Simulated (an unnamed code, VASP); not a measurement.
# Al (Al(100) film of 3 layers) in two plane-wave programs, part 2 of 2

Wanted: the spread between two codes on one cell, functional and k mesh. The cell is taken from a series of runs on this material, whose earlier steps may have relaxed, scaled, displaced or heated it; both programs get it as it stands.

VASP 6.6.1 and the unnamed code.

So far: The starting structure; the unnamed code: zone-centre phonons, PBE.

### Step 3. VASP: zone-centre phonons, PBE

Level of this step: PBE; plane waves and PAW (Al) (VASP).

The same cell, functional, mesh and smearing now go to VASP, with its own data sets.

Lines of VASP's logs that name or quote its potential files are left out.

INCAR

```
SYSTEM = Al
PREC = Accurate
ENCUT = 500
EDIFF = 1E-08
NELM = 120
ISMEAR = 1
SIGMA = 0.2
LREAL = .FALSE.
ALGO = Normal
GGA = PE
NBANDS = 10
LORBIT = 11
LWAVE = .FALSE.
LCHARG = .FALSE.
ISIF = 2
IBRION = 8
LASPH = .TRUE.
GGA_COMPAT = .FALSE.
NELMDL = -8
```

POSCAR

```
Al
1.0
    2.7508301262      0.0000000000      0.0000000000
    0.0000000000      2.7508301262      0.0000000000
    0.0000000000      0.0000000000     31.9000003000
Al
3
Direct
    0.0000000000      0.0000000000      0.1690908933
    0.5000000000      0.5000000000      0.2358934147
    0.0000000000      0.0000000000      0.3026959361
```

KPOINTS

```
Automatic mesh
0
Gamma
9 9 1
0 0 0
```

PAW data sets: Al (PBE family, release 64).

Launch:

```sh
> mpirun -np 1 vasp_std
```

Numbers of over 12 decimals in the logs are rounded to 6 here.

Output:

```text
[banner, memory and clock lines left out]
running    1 mpi-ranks, on    1 nodes
 distrk:  each k-point on    1 cores,    1 groups
 distr:  one band on    1 cores,    1 groups

 POSCAR found type information on POSCAR Al
 POSCAR found :  1 types and       3 ions
 LDA part: xc-table for (Slater+PW92), standard interpolation
 POSCAR, INCAR and KPOINTS ok, starting setup
 FFT: planning ... GRIDC
 FFT: planning ... GRID_SOFT
 FFT: planning ... GRID
 WAVECAR not read
 entering main loop
       N       E                     dE             d eps       ncg     rms          rms(c)
DAV:   1     0.284599337372E+02    0.28460E+02   -0.26461E+03   300   0.532E+02
DAV:   2    -0.980045680913E+01   -0.38260E+02   -0.33342E+02   490   0.876E+01
DAV:   3    -0.107852685570E+02   -0.98481E+00   -0.96220E+00   378   0.160E+01
DAV:   4    -0.108132056547E+02   -0.27937E-01   -0.27917E-01   436   0.371E+00
DAV:   5    -0.108144139386E+02   -0.12083E-02   -0.12083E-02   412   0.692E-01
DAV:   6    -0.108145591662E+02   -0.14523E-03   -0.14523E-03   506   0.196E-01
DAV:   7    -0.108145640470E+02   -0.48808E-05   -0.48810E-05   482   0.307E-02
DAV:   8    -0.108145647708E+02   -0.72379E-06   -0.72347E-06   506   0.781E-03    0.244E+00
DAV:   9    -0.104205445516E+02    0.39402E+00   -0.11447E+00   326   0.364E+00    0.131E+00
DAV:  10    -0.103530754443E+02    0.67469E-01   -0.23949E-01   376   0.175E+00    0.430E-01
DAV:  11    -0.103455452641E+02    0.75302E-02   -0.19193E-02   412   0.693E-01    0.192E-01
DAV:  12    -0.103418687207E+02    0.36765E-02   -0.31251E-03   402   0.260E-01    0.838E-02
DAV:  13    -0.103413064517E+02    0.56227E-03   -0.43139E-04   384   0.103E-01    0.531E-02
DAV:  14    -0.103414684653E+02   -0.16201E-03   -0.15708E-03   332   0.130E-01    0.431E-02
[...]
DAV:  21    -0.103427966918E+02   -0.74620E-05   -0.41544E-07   344   0.184E-03    0.412E-04
DAV:  22    -0.103428039003E+02   -0.72085E-05   -0.38889E-07   318   0.144E-03    0.244E-04
DAV:  23    -0.103428060023E+02   -0.21019E-05   -0.23862E-08   340   0.479E-04    0.153E-04
DAV:  24    -0.103428071713E+02   -0.11690E-05   -0.88252E-09   308   0.320E-04    0.690E-05
DAV:  25    -0.103428074434E+02   -0.27215E-06   -0.19867E-09   270   0.155E-04    0.234E-05
DAV:  26    -0.103428075279E+02   -0.84495E-07   -0.71104E-10   258   0.906E-05    0.153E-05
DAV:  27    -0.103428075388E+02   -0.10858E-07   -0.82023E-11   288   0.372E-05    0.812E-06
DAV:  28    -0.103428075395E+02   -0.68718E-09    0.46732E-12   244   0.165E-05
   1 F= -.10342808E+02 E0= -.10342829E+02  d E =0.648351E-04
 Linear response reoptimize wavefunctions to high precision
DAV:   1    -0.103428075398E+02   -0.38000E-09    0.45541E-12   300   0.941E-06
DAV:   2    -0.103428075398E+02   -0.27285E-11    0.73986E-12   268   0.478E-06
 Linear response DOF=           4
 Linear response progress:
  Degree of freedom:   1/  4
       N       E                     dE             d eps       ncg     rms          rms(c)
RMM:   1    -0.354296362208E-02   -0.35430E-02   -0.20215E-03   945   0.313E-01
RMM:   2    -0.350918896112E-02    0.33775E-04   -0.11520E-04   800   0.730E-02    0.354E-02
RMM:   3    -0.347614701241E-02    0.33042E-04   -0.10060E-05   818   0.230E-02    0.218E-02
RMM:   4    -0.347283446043E-02    0.33126E-05   -0.70312E-06   851   0.188E-02    0.155E-03
RMM:   5    -0.347433283701E-02   -0.14984E-05   -0.36122E-07   909   0.414E-03    0.929E-04
RMM:   6    -0.347473111525E-02   -0.39828E-06   -0.29407E-08   884   0.110E-03    0.286E-04
RMM:   7    -0.347481858780E-02   -0.87473E-07   -0.25817E-09   943   0.350E-04    0.208E-04
RMM:   8    -0.347487061901E-02   -0.52031E-07   -0.35478E-09   916   0.124E-04    0.104E-04
RMM:   9    -0.347487356186E-02   -0.29428E-08   -0.87098E-11   916   0.695E-05    0.219E-05
 first order change of Fermi-energy   0.20346E-02
 force on displaced ion       1 direction 1 :  -0.622   0.000   0.003
 Linear response progress:
  Degree of freedom:   2/  4
       N       E                     dE             d eps       ncg     rms          rms(c)
RMM:   1    -0.194112215427E-01   -0.19411E-01    0.29339E-02   687   0.678E-01
RMM:   2    -0.187901405240E-01    0.62108E-03   -0.82534E-04   479   0.188E-01    0.390E-02
RMM:   3    -0.187752456167E-01    0.14895E-04   -0.18207E-04   551   0.702E-02    0.189E-02
RMM:   4    -0.187912434162E-01   -0.15998E-04   -0.28710E-05   566   0.256E-02    0.111E-02
RMM:   5    -0.187910263784E-01    0.21704E-06   -0.40902E-06   562   0.101E-02    0.634E-03
RMM:   6    -0.187891403410E-01    0.18860E-05   -0.81521E-07   545   0.559E-03    0.160E-03
RMM:   7    -0.187893925028E-01   -0.25216E-06   -0.15299E-07   572   0.215E-03    0.651E-04
RMM:   8    -0.187913039541E-01   -0.19115E-05   -0.40720E-08   556   0.867E-04    0.306E-04
RMM:   9    -0.187936631139E-01   -0.23592E-05   -0.38021E-08   566   0.583E-04    0.171E-04
RMM:  10    -0.187955250936E-01   -0.18620E-05   -0.91791E-08   566   0.693E-04    0.802E-05
RMM:  11    -0.187960434149E-01   -0.51832E-06   -0.30462E-08   604   0.380E-04    0.505E-05
RMM:  12    -0.187961938436E-01   -0.15043E-06   -0.15693E-08   578   0.250E-04    0.272E-05
RMM:  13    -0.187962313737E-01   -0.37530E-07   -0.37812E-09   592   0.132E-04    0.143E-05
RMM:  14    -0.187962441616E-01   -0.12788E-07   -0.19160E-09   586   0.899E-05    0.837E-06
RMM:  15    -0.187962324556E-01    0.11706E-07    0.61821E-10   579   0.575E-05    0.477E-06
RMM:  16    -0.187962468050E-01   -0.14349E-07    0.20427E-09   590   0.268E-05    0.342E-06
RMM:  17    -0.187962489490E-01   -0.21441E-08    0.21461E-09   573   0.127E-05    0.171E-06
 first order change of Fermi-energy  -0.63581E+00
 force on displaced ion       1 direction 3 :  -0.000  -0.000  -3.597
 Linear response progress:
  Degree of freedom:   3/  4
       N       E                     dE             d eps       ncg     rms          rms(c)
RMM:   1    -0.380757214736E-02   -0.38076E-02   -0.70490E-04   933   0.327E-01
RMM:   2    -0.378843462881E-02    0.19138E-04   -0.70887E-05   824   0.507E-02    0.321E-02
RMM:   3    -0.379653751937E-02   -0.81029E-05   -0.72741E-06   810   0.172E-02    0.201E-02
RMM:   4    -0.384145546156E-02   -0.44918E-04   -0.69498E-06   850   0.176E-02    0.175E-03
RMM:   5    -0.384019997683E-02    0.12555E-05   -0.24889E-07   895   0.339E-03    0.846E-04
RMM:   6    -0.383853746852E-02    0.16625E-05   -0.40139E-08   856   0.108E-03    0.248E-04
RMM:   7    -0.383848890217E-02    0.48566E-07   -0.35601E-09   908   0.344E-04    0.126E-04
RMM:   8    -0.383871236246E-02   -0.22346E-06   -0.45834E-10   904   0.111E-04    0.317E-05
RMM:   9    -0.383869817793E-02    0.14185E-07   -0.13721E-10   946   0.370E-05    0.124E-05
RMM:  10    -0.383870345921E-02   -0.52813E-08   -0.17703E-10   909   0.143E-05    0.932E-07
 first order change of Fermi-energy  -0.79873E-02
 force on displaced ion       2 direction 1 :  -1.586   0.000   0.000
 Linear response progress:
  Degree of freedom:   4/  4
       N       E                     dE             d eps       ncg     rms          rms(c)
RMM:   1    -0.199857149500E-01   -0.19986E-01    0.12195E-01   582   0.835E-01
RMM:   2    -0.195474063917E-01    0.43831E-03   -0.11516E-03   495   0.206E-01    0.513E-02
RMM:   3    -0.195231194649E-01    0.24287E-04   -0.46652E-04   566   0.895E-02    0.335E-02
RMM:   4    -0.193998354879E-01    0.12328E-03   -0.34548E-05   559   0.273E-02    0.177E-02
RMM:   5    -0.194188989686E-01   -0.19063E-04   -0.24277E-05   530   0.189E-02    0.699E-03
RMM:   6    -0.194181455249E-01    0.75344E-06   -0.11605E-06   537   0.721E-03    0.116E-03
RMM:   7    -0.194179663013E-01    0.17922E-06   -0.10459E-07   568   0.189E-03    0.673E-04
RMM:   8    -0.194179527059E-01    0.13595E-07   -0.13983E-08   557   0.521E-04    0.356E-04
RMM:   9    -0.194181135140E-01   -0.16081E-06   -0.18036E-08   565   0.389E-04    0.133E-04
RMM:  10    -0.194181521018E-01   -0.38588E-07   -0.45920E-09   587   0.159E-04    0.497E-05
RMM:  11    -0.194182759043E-01   -0.12380E-06   -0.48709E-08   561   0.394E-04    0.520E-05
RMM:  12    -0.194182130200E-01    0.62884E-07   -0.18483E-09   588   0.885E-05    0.329E-05
RMM:  13    -0.194181790074E-01    0.34013E-07   -0.13073E-09   586   0.466E-05    0.871E-06
RMM:  14    -0.194181836021E-01   -0.45947E-08   -0.88561E-10   566   0.283E-05    0.578E-06
 first order change of Fermi-energy  -0.15176E-04
 force on displaced ion       2 direction 3 :  -0.000   0.000  -5.333
 Linear response finished
```

Hardware: 1 MPI rank of Intel Xeon Platinum 8488C (Sapphire Rapids), shared host.

From OUTCAR (step 3):

```text
ion  position               nearest neighbor table
   1  0.000  0.000  0.169-   2 2.89   2 2.89   2 2.89   2 2.89
   2  0.500  0.500  0.236-   1 2.89   3 2.89   1 2.89   3 2.89   1 2.89   3 2.89   1 2.89   3 2.89

  LATTYP: Found a simple tetragonal cell.
 ALAT       =     2.7508301262
 C/A-ratio  =    11.5964995425

 Subroutine GETGRP returns: Found 16 space group operations
 (whereof  8 operations were pure point group operations)

The static configuration has the point symmetry C_4v.
 The point group associated with its full space group is D_4h.

 Found     15 irreducible k-points:

   k-points           NKPTS =     15   k-points in BZ     NKDIM =     15   number of bands    NBANDS=     10

   dimension x,y,z NGX =    20 NGY =   20 NGZ =  240
   dimension x,y,z NGXF=    40 NGYF=   40 NGZF=  480

   ENCUT  =  500.0 eV  36.75 Ry    6.06 a.u.   5.02  5.02 58.16*2*pi/ulx,y,z

   NELECT =       9.0000    total number of electrons

 k-points in reciprocal lattice and weights: Automatic mesh
   0.00000000  0.00000000  0.00000000       0.012
   0.11111111  0.00000000  0.00000000       0.049
   0.22222222  0.00000000  0.00000000       0.049
   0.33333333  0.00000000  0.00000000       0.049
   0.44444444  0.00000000  0.00000000       0.049
   0.11111111  0.11111111  0.00000000       0.049
   0.22222222  0.11111111  0.00000000       0.099
   0.33333333  0.11111111  0.00000000       0.099
   0.44444444  0.11111111  0.00000000       0.099
[...]
0.44444444  0.33333333  0.00000000       0.099
   0.44444444  0.44444444  0.00000000       0.049

 average (electrostatic) potential at core
       1 -82.3007       2 -82.3850       3 -82.3007

  Total       -0.0014843     -0.0014843     -0.0110774      0.0000000     -0.0000000      0.0000000
  in kB       -0.0098518     -0.0098518     -0.0735241      0.0000000     -0.0000000      0.0000000
  external PRESSURE =      -0.0310759 kB  Pullay stress =       0.0000000 kB

  energy-cutoff  :      500.00
  volume of cell :      241.39
      direct lattice vectors                 reciprocal lattice vectors
     2.750830126  0.000000000  0.000000000     0.363526628  0.000000000  0.000000000
     0.000000000  2.750830126  0.000000000     0.000000000  0.363526628  0.000000000
     0.000000000  0.000000000 31.900000300     0.000000000  0.000000000  0.031347962

 POSITION                                       TOTAL-FORCE (eV/Angst)
 -----------------------------------------------------------------------------------
      0.00000      0.00000      5.39400         0.000000      0.000000      0.002043
      1.37542      1.37542      7.52500         0.000000     -0.000000      0.000000
      0.00000      0.00000      9.65600         0.000000     -0.000000     -0.002043
 -----------------------------------------------------------------------------------
    total drift:                               -0.000000     -0.000000     -0.000020

 Eigenvectors and eigenvalues of the dynamical matrix
 ----------------------------------------------------

   1 f  =    8.512797 THz    53.487482 2PiTHz  283.956350 cm-1    35.206085 meV
             X         Y         Z           dx          dy          dz
      0.000000  0.000000  5.394000     0.000000   -0.000000    0.408263
      1.375415  1.375415  7.525000    -0.000000    0.000000   -0.816482
      0.000000  0.000000  9.656000     0.000000   -0.000000    0.408263

   2 f  =    6.403709 THz    40.235693 2PiTHz  213.604752 cm-1    26.483602 meV
             X         Y         Z           dx          dy          dz
      0.000000  0.000000  5.394000     0.000000   -0.000000    0.707107
      1.375415  1.375415  7.525000    -0.000000    0.000000   -0.000000
      0.000000  0.000000  9.656000     0.000000   -0.000000   -0.707107

   3 f  =    4.642028 THz    29.166725 2PiTHz  154.841401 cm-1    19.197878 meV
             X         Y         Z           dx          dy          dz
      0.000000  0.000000  5.394000    -0.338476   -0.228183   -0.000000
      1.375415  1.375415  7.525000     0.677053    0.456434   -0.000000
      0.000000  0.000000  9.656000    -0.338476   -0.228183   -0.000000

   4 f  =    4.642028 THz    29.166725 2PiTHz  154.841401 cm-1    19.197878 meV
             X         Y         Z           dx          dy          dz
      0.000000  0.000000  5.394000    -0.228183    0.338476   -0.000000
      1.375415  1.375415  7.525000     0.456434   -0.677053   -0.000000
      0.000000  0.000000  9.656000    -0.228183    0.338476   -0.000000

   5 f  =    2.020164 THz    12.693066 2PiTHz   67.385422 cm-1     8.354724 meV
             X         Y         Z           dx          dy          dz
      0.000000  0.000000  5.394000    -0.438860   -0.554439    0.000000
      1.375415  1.375415  7.525000    -0.000000   -0.000000    0.000000
      0.000000  0.000000  9.656000     0.438860    0.554439    0.000000

   6 f  =    2.020164 THz    12.693066 2PiTHz   67.385422 cm-1     8.354724 meV
             X         Y         Z           dx          dy          dz
      0.000000  0.000000  5.394000     0.554439   -0.438860   -0.000000
      1.375415  1.375415  7.525000     0.000000   -0.000000   -0.000000
      0.000000  0.000000  9.656000    -0.554439    0.438860   -0.000000

   7 f/i=    0.000212 THz     0.001330 2PiTHz    0.007059 cm-1     0.000875 meV
             X         Y         Z           dx          dy          dz
      0.000000  0.000000  5.394000    -0.000000    0.000000   -0.577340
      1.375415  1.375415  7.525000    -0.000000    0.000000   -0.577371
      0.000000  0.000000  9.656000    -0.000000    0.000000   -0.577340

   8 f/i=    0.000323 THz     0.002028 2PiTHz    0.010769 cm-1     0.001335 meV
             X         Y         Z           dx          dy          dz
      0.000000  0.000000  5.394000    -0.570731   -0.087364    0.000000
      1.375415  1.375415  7.525000    -0.570647   -0.087352    0.000000
      0.000000  0.000000  9.656000    -0.570731   -0.087364    0.000000

   9 f/i=    0.000323 THz     0.002028 2PiTHz    0.010769 cm-1     0.001335 meV
             X         Y         Z           dx          dy          dz
      0.000000  0.000000  5.394000    -0.087364    0.570731    0.000000
      1.375415  1.375415  7.525000    -0.087352    0.570647    0.000000
      0.000000  0.000000  9.656000    -0.087364    0.570731    0.000000

 ELASTIC MODULI CONTR FROM IONIC RELAXATION (kBar)
 Direction    XX          YY          ZZ          XY          YZ          ZX
 --------------------------------------------------------------------------------
 XX          -1.0789     -1.0789    -17.1600      0.0000      0.0000      0.0000
 YY          -1.0789     -1.0789    -17.1600      0.0000      0.0000      0.0000
 ZZ         -17.1600    -17.1600   -272.9193      0.0000      0.0000      0.0000
 XY           0.0000      0.0000      0.0000      0.0000      0.0000      0.0000
 YZ           0.0000      0.0000      0.0000      0.0000    -10.3336     -0.0000
 ZX           0.0000      0.0000      0.0000      0.0000     -0.0000    -26.3602
 --------------------------------------------------------------------------------
```

### Step 4. Differences

Known differences besides the potentials themselves: the unnamed code cuts the interaction across the vacuum, VASP repeats the sheet without a dipole correction; VASP's run holds the zone centre alone; the cutoff is 420 eV in the unnamed code and 500 eV in VASP. Total energies have different zeros and are not compared.

Both answers:

| quantity | unnamed code | VASP | difference |
| --- | --- | --- | --- |
| optical mode 1 to 2 (cm⁻¹) | 67.7 | 67.4 | +0.48 % |
| optical mode 3 to 4 (cm⁻¹) | 154.9 | 154.8 | +0.07 % |
| optical mode 5 (cm⁻¹) | 214.4 | 213.6 | +0.38 % |
| optical mode 6 (cm⁻¹) | 284.1 | 284.0 | +0.05 % |

Modes are paired by rising frequency, not by their patterns, so a pair may set unlike modes beside each other; they are those without the splitting of longitudinal modes. Where the cell holds vacuum, a pressure given here is an average over it and none of the material.

### Step 5. Outcome

```json
{
  "r.m.s. difference of the optical zone-centre modes, each program's sorted by frequency (zone-centre phonons, PBE)": "0.39 cm⁻¹"
}
```

The r.m.s. difference of the optical zone-centre modes, each program's sorted by frequency is 0.39 cm⁻¹ (zone-centre phonons, PBE). How closely two codes agree says nothing of how well the functional describes the real material.

[Lines on the potential files, build, host, timing and source positions are cut from VASP's logs without a mark.]

[Logs are printed without paths, hosts, clocks, repeated set-up lines and the standing remarks that a program may print on its own settings, such as how far it seeks lower states.]

[Hosts, paths, dates, database ids (printed as entryN), source tags and the programs' standing remarks are cut or masked in the printed files.]

[VASP runs that did not converge can be left out without a line of their own.]
